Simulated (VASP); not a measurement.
**NaF in VASP: how settings move the LDA single point**

The LDA single point of NaF, CsCl type is repeated with altered inputs. Which of them can be trusted? This is a trial cell built on a prototype, not taken from a measured structure, and it needn't be the compound's ground state.

Code: VASP 6.6.1. PAW datasets, plane waves. Values at 0 K without nuclear motion; spin polarisation is off, and the phase may be a hypothetical one.

## Step 1: The system as given

The cell comes from an earlier relaxation with r2SCAN in another program.

It is cubic, Pm-3m (No. 221); a = 2.793 Å in the conventional setting, 10.90 Å³ an atom. Na has 8 F at 2.42 Å; F has 8 Na at 2.42 Å.

The structure in full:

```
CELL_PARAMETERS angstrom
2.79349 0.00000 0.00000
0.00000 2.79349 0.00000
0.00000 0.00000 2.79349
ATOMIC_POSITIONS crystal
Na 0.00000 0.00000 0.00000
F 0.50000 0.50000 0.50000
```

## Step 2: Reference

INCAR

```
ENCUT = 520.000000
SIGMA = 0.010000
EDIFF = 1.00e-07
GGA = CA
PREC = Accurate
IBRION = -1
ISIF = 2
ISMEAR = 0
NBANDS = 14
NELM = 120
NSW = 0
LASPH = .TRUE.
LCHARG = .FALSE.
LWAVE = .FALSE.
LREAL = .FALSE.
```

KPOINTS

```
KPOINTS created by Atomic Simulation Environment
0
Gamma
10 10 10
0 0 0
```

POSCAR

```
Na F
 1.0000000000000000
     2.7934851914443364   -0.0000000000000000   -0.0000000000000000
    -0.0000000000000000    2.7934851914443364   -0.0000000000000000
    -0.0000000000000000   -0.0000000000000000    2.7934851914443364
 Na  F
   1   1
Cartesian
 -0.0000000000000000  0.0000000000000000  0.0000000000000000
  1.3967425957221682  1.3967425957221682  1.3967425957221682
```

A file KPOINTS_OPT adds named points for the levels; it doesn't enter the self-consistent loop.

Potentials: the recommended LDA PAW datasets, 14 valence electrons.

The run is started by

```console
$ mpirun -np 1 vasp_std
```

The closing lines of the self-consistent loop in OSZICAR:

```text
DAV:  11    -0.905511477409E+01    0.63845E-05   -0.22893E-05  1952   0.714E-02    0.171E-03
DAV:  12    -0.905511480053E+01   -0.26445E-07   -0.11415E-06  1726   0.118E-02    0.468E-04
DAV:  13    -0.905511480852E+01   -0.79897E-08   -0.44072E-08   978   0.197E-03
   1 F= -.90551148E+01 E0= -.90551148E+01  d E =-.555481E-68
```

It took 8.2 s on 1 MPI rank of Intel Xeon Platinum 8488C, shared host; peak memory 0.13 GiB.

Values of the reference: energy (σ→0) -9.0551 eV, pressure -3.63 GPa, gap on the mesh 5.78 eV.

## Step 3: Try 1

INCAR, as its differences from that of step 2:

```diff
@@ -9,3 +9,2 @@
 NBANDS = 14
-NELM = 120
 NSW = 0
@@ -15 +14,3 @@
 LREAL = .FALSE.
+ALGO = Normal
+NELM = 58
```

KPOINTS is that of step 2.

POSCAR is that of step 2.

The run is started by

```console
$ mpirun -np 1 vasp_std
```

Printed to the terminal (iteration lines stand in OSZICAR):

```text
POSCAR found type information on POSCAR NaF
 POSCAR found :  2 types and       2 ions
 LDA part: xc-table for (Slater(with rela. corr.)+CA(PZ))
 , standard interpolation
 POSCAR, INCAR and KPOINTS ok, starting setup
 FFT: planning ... GRIDC
 FFT: planning ... GRID_SOFT
 FFT: planning ... GRID
 WAVECAR not read
 entering main loop
```

OSZICAR:

```text
N       E                     dE             d eps       ncg     rms          rms(c)
DAV:   1     0.100675307588E+03    0.10068E+03   -0.77275E+03  1586   0.124E+03
DAV:   2    -0.519435521254E+01   -0.10587E+03   -0.98476E+02  1742   0.334E+02
DAV:   3    -0.985473512650E+01   -0.46604E+01   -0.46537E+01  1796   0.634E+01
DAV:   4    -0.988693768348E+01   -0.32203E-01   -0.32201E-01  1802   0.564E+00
DAV:   5    -0.988720389825E+01   -0.26621E-03   -0.26621E-03  1856   0.509E-01    0.484E+00
DAV:   6    -0.911821297699E+01    0.76899E+00   -0.23277E+00  1864   0.147E+01    0.169E+00
DAV:   7    -0.907884945232E+01    0.39364E-01   -0.33508E-02  1616   0.251E+00    0.940E-01
DAV:   8    -0.905511909624E+01    0.23730E-01   -0.24277E-02  1686   0.364E+00    0.131E-01
DAV:   9    -0.905517130309E+01   -0.52207E-04   -0.17027E-03  1942   0.508E-01    0.669E-02
DAV:  10    -0.905512115857E+01    0.50145E-04   -0.33291E-04  1796   0.160E-01    0.230E-02
DAV:  11    -0.905511477409E+01    0.63845E-05   -0.22893E-05  1952   0.714E-02    0.171E-03
DAV:  12    -0.905511480053E+01   -0.26445E-07   -0.11415E-06  1726   0.118E-02    0.468E-04
DAV:  13    -0.905511480852E+01   -0.79897E-08   -0.44072E-08   978   0.197E-03
   1 F= -.90551148E+01 E0= -.90551148E+01  d E =-.555481E-68
```

From OUTCAR:

```text
k-points           NKPTS =     56   k-points in BZ     NKDIM =     56   number of bands    NBANDS=     14

   NELECT =      14.0000    total number of electrons

   dimension x,y,z NGX =    24 NGY =   24 NGZ =   24
   dimension x,y,z NGXF=    48 NGYF=   48 NGZF=   48

  energy-cutoff  :      520.00
  volume of cell :       21.80
      direct lattice vectors                 reciprocal lattice vectors
     2.793485191  0.000000000  0.000000000     0.357975766  0.000000000  0.000000000
     0.000000000  2.793485191  0.000000000     0.000000000  0.357975766  0.000000000
     0.000000000  0.000000000  2.793485191     0.000000000  0.000000000  0.357975766

 k-points in reciprocal lattice and weights: KPOINTS created by Atomic Simulation Env
   0.00000000  0.00000000  0.00000000       0.001
   0.10000000  0.00000000  0.00000000       0.006
   0.20000000  0.00000000  0.00000000       0.006
   0.30000000  0.00000000  0.00000000       0.006
   0.40000000  0.00000000  0.00000000       0.006
   0.50000000  0.00000000  0.00000000       0.003
   0.10000000  0.10000000  0.00000000       0.012
   0.20000000  0.10000000  0.00000000       0.024
[... 48 more k-points ...]

 E-fermi :  -0.9188

 k-point     1 :       0.0000    0.0000    0.0000
  band No.  band energies     occupation
      1     -20.8654      2.00000
      2     -20.8654      2.00000
      3     -20.8654      2.00000
      4     -20.5415      2.00000
      5      -1.3888      2.00000
      6      -1.3888      2.00000
      7      -1.3888      2.00000
      8       4.7369      0.00000
      9      14.2492      0.00000
     10      14.2492      0.00000
     11      22.5157      0.00000
     12      22.5157      0.00000
     13      22.5157      0.00000
     14      29.8776      0.00000

 k-point     2 :       0.1000    0.0000    0.0000
  band No.  band energies     occupation
      1     -21.0214      2.00000
      2     -20.8623      2.00000
      3     -20.8623      2.00000
      4     -20.3776      2.00000
      5      -1.6864      2.00000
      6      -1.3766      2.00000
      7      -1.3766      2.00000
      8       5.0876      0.00000
      9      14.1099      0.00000
     10      14.4390      0.00000
     11      22.4818      0.00000
     12      22.4818      0.00000
     13      22.8093      0.00000
     14      28.7926      0.00000

 k-point     3 :       0.2000    0.0000    0.0000
  band No.  band energies     occupation
      1     -21.2487      2.00000
      2     -20.8541      2.00000
      3     -20.8541      2.00000
      4     -20.1265      2.00000
      5      -2.3702      2.00000
      6      -1.3446      2.00000
      7      -1.3446      2.00000
      8       5.9743      0.00000
      9      13.6064      0.00000
     10      15.0073      0.00000
     11      22.3925      0.00000
     12      22.3925      0.00000
     13      23.8101      0.00000
     14      26.5758      0.00000

[... the tables of k-points 4 to 56 left out ...]

  Total       -0.4933737     -0.4933737     -0.4933737      0.0000000      0.0000000     -0.0000000
  in kB      -36.2616388    -36.2616388    -36.2616388      0.0000000      0.0000000     -0.0000000
  external PRESSURE =     -36.2616388 kB  Pullay stress =       0.0000000 kB

 POSITION                                       TOTAL-FORCE (eV/Angst)
 -----------------------------------------------------------------------------------
      0.00000      0.00000      0.00000         0.000000      0.000000      0.000000
      1.39674      1.39674      1.39674         0.000000      0.000000      0.000000
 -----------------------------------------------------------------------------------
    total drift:                                0.000000      0.000000     -0.000000

  FREE ENERGIE OF THE ION-ELECTRON SYSTEM (eV)
  ---------------------------------------------------
  free  energy   TOTEN  =        -9.0551148085 eV

  energy  without entropy=       -9.0551148085  energy(sigma->0) =       -9.05511481
```

Run time: 8.2 s. Hardware: 1 MPI rank of Intel Xeon Platinum 8488C, shared host; peak memory 0.13 GiB.

Changed: ALGO = Normal, NELM = 58. The run ends normally. Against the reference the energy moves by less than 0.1 meV/atom. 

## Step 4: Try 2

INCAR, as its differences from that of step 2:

```diff
@@ -8,3 +8,2 @@
 ISMEAR = 0
-NBANDS = 14
 NELM = 120
@@ -15 +14,2 @@
 LREAL = .FALSE.
+NBANDS = 9
```

KPOINTS is that of step 2.

POSCAR is that of step 2.

The run is started by

```console
$ mpirun -np 1 vasp_std
```

Standard output, without the iteration lines:

```text
POSCAR found type information on POSCAR NaF
 POSCAR found :  2 types and       2 ions
 LDA part: xc-table for (Slater(with rela. corr.)+CA(PZ))
 , standard interpolation
 POSCAR, INCAR and KPOINTS ok, starting setup
 FFT: planning ... GRIDC
 FFT: planning ... GRID_SOFT
 FFT: planning ... GRID
 WAVECAR not read
 entering main loop
```

OSZICAR:

```text
N       E                     dE             d eps       ncg     rms          rms(c)
DAV:   1     0.100782707033E+03    0.10078E+03   -0.87174E+03  1011   0.195E+03
DAV:   2    -0.547206748378E+01   -0.10625E+03   -0.98998E+02  1187   0.348E+02
DAV:   3    -0.983944744746E+01   -0.43674E+01   -0.43607E+01  1064   0.883E+01
DAV:   4    -0.988681264195E+01   -0.47365E-01   -0.47356E-01  1170   0.949E+00
DAV:   5    -0.988720230372E+01   -0.38966E-03   -0.38965E-03  1151   0.831E-01    0.484E+00
DAV:   6    -0.911835221692E+01    0.76885E+00   -0.36787E+00  1120   0.228E+01    0.171E+00
DAV:   7    -0.907852553326E+01    0.39827E-01   -0.39000E-02  1030   0.390E+00    0.931E-01
DAV:   8    -0.905501158553E+01    0.23514E-01   -0.24546E-02  1052   0.545E+00    0.110E-01
DAV:   9    -0.905517308857E+01   -0.16150E-03   -0.26703E-03  1101   0.715E-01    0.580E-02
DAV:  10    -0.905512294244E+01    0.50146E-04   -0.59880E-04  1061   0.294E-01    0.206E-02
DAV:  11    -0.905511470102E+01    0.82414E-05   -0.56872E-05  1115   0.159E-01    0.176E-03
DAV:  12    -0.905511479779E+01   -0.96769E-07   -0.18892E-06  1063   0.213E-02    0.797E-04
DAV:  13    -0.905511481307E+01   -0.15275E-07   -0.15182E-07   730   0.492E-03
   1 F= -.90551148E+01 E0= -.90551148E+01  d E =-.870044E-20
```

OUTCAR, selected sections:

```text
k-points           NKPTS =     56   k-points in BZ     NKDIM =     56   number of bands    NBANDS=      9

   NELECT =      14.0000    total number of electrons

   dimension x,y,z NGX =    24 NGY =   24 NGZ =   24
   dimension x,y,z NGXF=    48 NGYF=   48 NGZF=   48

  energy-cutoff  :      520.00
  volume of cell :       21.80
      direct lattice vectors                 reciprocal lattice vectors
     2.793485191  0.000000000  0.000000000     0.357975766  0.000000000  0.000000000
     0.000000000  2.793485191  0.000000000     0.000000000  0.357975766  0.000000000
     0.000000000  0.000000000  2.793485191     0.000000000  0.000000000  0.357975766

 k-points in reciprocal lattice and weights: KPOINTS created by Atomic Simulation Env
   0.00000000  0.00000000  0.00000000       0.001
   0.10000000  0.00000000  0.00000000       0.006
   0.20000000  0.00000000  0.00000000       0.006
   0.30000000  0.00000000  0.00000000       0.006
   0.40000000  0.00000000  0.00000000       0.006
   0.50000000  0.00000000  0.00000000       0.003
   0.10000000  0.10000000  0.00000000       0.012
   0.20000000  0.10000000  0.00000000       0.024
[... 48 more k-points ...]

 E-fermi :  -0.9805

 k-point     1 :       0.0000    0.0000    0.0000
  band No.  band energies     occupation
      1     -20.8653      2.00000
      2     -20.8653      2.00000
      3     -20.8653      2.00000
      4     -20.5416      2.00000
      5      -1.3889      2.00000
      6      -1.3889      2.00000
      7      -1.3889      2.00000
      8       4.7368      0.00000
      9      14.2492      0.00000

 k-point     2 :       0.1000    0.0000    0.0000
  band No.  band energies     occupation
      1     -21.0213      2.00000
      2     -20.8622      2.00000
      3     -20.8622      2.00000
      4     -20.3777      2.00000
      5      -1.6866      2.00000
      6      -1.3768      2.00000
      7      -1.3768      2.00000
      8       5.0876      0.00000
      9      14.1099      0.00000

 k-point     3 :       0.2000    0.0000    0.0000
  band No.  band energies     occupation
      1     -21.2487      2.00000
      2     -20.8540      2.00000
      3     -20.8540      2.00000
      4     -20.1266      2.00000
      5      -2.3703      2.00000
      6      -1.3447      2.00000
      7      -1.3447      2.00000
      8       5.9743      0.00000
      9      13.6064      0.00000

 k-point     4 :       0.3000    0.0000    0.0000
  band No.  band energies     occupation
      1     -21.4415      2.00000
      2     -20.8440      2.00000
      3     -20.8440      2.00000
      4     -19.9017      2.00000
      5      -3.0938      2.00000
      6      -1.3046      2.00000
      7      -1.3046      2.00000
      8       7.1497      0.00000
      9      12.6807      0.00000

 k-point     5 :       0.4000    0.0000    0.0000
  band No.  band energies     occupation
      1     -21.5695      2.00000
      2     -20.8358      2.00000
      3     -20.8358      2.00000
      4     -19.7447      2.00000
      5      -3.6163      2.00000
      6      -1.2719      2.00000
      7      -1.2719      2.00000
      8       8.4554      0.00000
      9      11.4682      0.00000

[... the tables of k-points 6 to 56 left out ...]

  Total       -0.4935016     -0.4935016     -0.4935016     -0.0000000     -0.0000000     -0.0000000
  in kB      -36.2710419    -36.2710419    -36.2710419     -0.0000000     -0.0000000     -0.0000000
  external PRESSURE =     -36.2710419 kB  Pullay stress =       0.0000000 kB

 POSITION                                       TOTAL-FORCE (eV/Angst)
 -----------------------------------------------------------------------------------
      0.00000      0.00000      0.00000         0.000000      0.000000      0.000000
      1.39674      1.39674      1.39674         0.000000      0.000000      0.000000
 -----------------------------------------------------------------------------------
    total drift:                                0.000000      0.000000     -0.000000

  FREE ENERGIE OF THE ION-ELECTRON SYSTEM (eV)
  ---------------------------------------------------
  free  energy   TOTEN  =        -9.0551148131 eV

  energy  without entropy=       -9.0551148131  energy(sigma->0) =       -9.05511481
```

Run time: 6.2 s. Hardware: 1 MPI rank of Intel Xeon Platinum 8488C, shared host; peak memory 0.13 GiB.

Changed: NBANDS = 9. VASP runs to the end. Against the reference the energy moves by less than 0.1 meV/atom.

## Step 5: Try 3

INCAR is that of step 2.

KPOINTS

```
KPOINTS created by Atomic Simulation Environment
0
Gamma
3 3 3
0 0 0
```

POSCAR is that of step 2.

The run is started by

```console
$ mpirun -np 1 vasp_std
```

Standard output, without the iteration lines:

```text
POSCAR found type information on POSCAR NaF
 POSCAR found :  2 types and       2 ions
 LDA part: xc-table for (Slater(with rela. corr.)+CA(PZ))
 , standard interpolation
 POSCAR, INCAR and KPOINTS ok, starting setup
 FFT: planning ... GRIDC
 FFT: planning ... GRID_SOFT
 FFT: planning ... GRID
 WAVECAR not read
 entering main loop
```

OSZICAR:

```text
N       E                     dE             d eps       ncg     rms          rms(c)
DAV:   1     0.938757285828E+02    0.93876E+02   -0.74260E+03   112   0.119E+03
DAV:   2    -0.537676317559E+01   -0.99252E+02   -0.94800E+02   118   0.343E+02
DAV:   3    -0.984894652481E+01   -0.44722E+01   -0.44659E+01   136   0.638E+01
DAV:   4    -0.987859003988E+01   -0.29644E-01   -0.29643E-01   124   0.559E+00
DAV:   5    -0.987882247012E+01   -0.23243E-03   -0.23243E-03   142   0.472E-01    0.487E+00
DAV:   6    -0.909786388984E+01    0.78096E+00   -0.24510E+00   130   0.147E+01    0.168E+00
DAV:   7    -0.905811137561E+01    0.39753E-01   -0.35035E-02   112   0.265E+00    0.947E-01
DAV:   8    -0.903420150669E+01    0.23910E-01   -0.24182E-02   112   0.363E+00    0.129E-01
DAV:   9    -0.903427684645E+01   -0.75340E-04   -0.19349E-03   136   0.501E-01    0.705E-02
DAV:  10    -0.903421651955E+01    0.60327E-04   -0.37125E-04   130   0.156E-01    0.199E-02
DAV:  11    -0.903421129694E+01    0.52226E-05   -0.21435E-05   136   0.768E-02    0.173E-03
DAV:  12    -0.903421130612E+01   -0.91807E-08   -0.10716E-06   112   0.117E-02    0.470E-04
DAV:  13    -0.903421131452E+01   -0.84035E-08   -0.48805E-08    74   0.209E-03
   1 F= -.90342113E+01 E0= -.90342113E+01  d E =-.619701E-32
```

Parts of OUTCAR:

```text
k-points           NKPTS =      4   k-points in BZ     NKDIM =      4   number of bands    NBANDS=     14

   NELECT =      14.0000    total number of electrons

   dimension x,y,z NGX =    24 NGY =   24 NGZ =   24
   dimension x,y,z NGXF=    48 NGYF=   48 NGZF=   48

  energy-cutoff  :      520.00
  volume of cell :       21.80
      direct lattice vectors                 reciprocal lattice vectors
     2.793485191  0.000000000  0.000000000     0.357975766  0.000000000  0.000000000
     0.000000000  2.793485191  0.000000000     0.000000000  0.357975766  0.000000000
     0.000000000  0.000000000  2.793485191     0.000000000  0.000000000  0.357975766

 k-points in reciprocal lattice and weights: KPOINTS created by Atomic Simulation Env
   0.00000000  0.00000000  0.00000000       0.037
   0.33333333  0.00000000  0.00000000       0.222
   0.33333333  0.33333333  0.00000000       0.444
   0.33333333  0.33333333  0.33333333       0.296

 E-fermi :  -1.0333

 k-point     1 :       0.0000    0.0000    0.0000
  band No.  band energies     occupation
      1     -20.8744      2.00000
      2     -20.8744      2.00000
      3     -20.8744      2.00000
      4     -20.5128      2.00000
      5      -1.3598      2.00000
      6      -1.3598      2.00000
      7      -1.3598      2.00000
      8       4.7422      0.00000
      9      14.2520      0.00000
     10      14.2520      0.00000
     11      22.5207      0.00000
     12      22.5207      0.00000
     13      22.5207      0.00000
     14      29.8790      0.00000

 k-point     2 :       0.3333    0.0000    0.0000
  band No.  band energies     occupation
      1     -21.4916      2.00000
      2     -20.8500      2.00000
      3     -20.8500      2.00000
      4     -19.8205      2.00000
      5      -3.2758      2.00000
      6      -1.2626      2.00000
      7      -1.2626      2.00000
      8       7.5854      0.00000
      9      12.3052      0.00000
     10      16.3446      0.00000
     11      22.2350      0.00000
     12      22.2350      0.00000
     13      22.8782      0.00000
     14      25.4460      0.00000

 k-point     3 :       0.3333    0.3333    0.0000
  band No.  band energies     occupation
      1     -21.2807      2.00000
      2     -21.0671      2.00000
      3     -20.8295      2.00000
      4     -19.8285      2.00000
      5      -2.9006      2.00000
      6      -2.6109      2.00000
      7      -1.1158      2.00000
      8       9.4781      0.00000
      9      13.0394      0.00000
     10      13.8820      0.00000
     11      18.0018      0.00000
     12      22.2736      0.00000
     13      23.3320      0.00000
     14      24.2278      0.00000

[... the tables of k-points 4 to 4 left out ...]

  Total       -0.4624761     -0.4624761     -0.4624761      0.0000000      0.0000000     -0.0000000
  in kB      -33.9907486    -33.9907486    -33.9907486      0.0000000      0.0000000     -0.0000000
  external PRESSURE =     -33.9907486 kB  Pullay stress =       0.0000000 kB

 POSITION                                       TOTAL-FORCE (eV/Angst)
 -----------------------------------------------------------------------------------
      0.00000      0.00000      0.00000         0.000000      0.000000      0.000000
      1.39674      1.39674      1.39674         0.000000      0.000000      0.000000
 -----------------------------------------------------------------------------------
    total drift:                                0.000000      0.000000     -0.000000

  FREE ENERGIE OF THE ION-ELECTRON SYSTEM (eV)
  ---------------------------------------------------
  free  energy   TOTEN  =        -9.0342113145 eV

  energy  without entropy=       -9.0342113145  energy(sigma->0) =       -9.03421131
```

Run time: 1.7 s. Hardware: 1 MPI rank of Intel Xeon Platinum 8488C, shared host; peak memory 0.12 GiB.

Changed: mesh 3×3×3. The run ends normally. Against the reference the energy moves by +10.5 meV/atom; the gap on the mesh goes from 5.78 to 5.86 eV. These settings are too coarse to quote the result as the crystal's.

(Continued in part 2 of 2.)
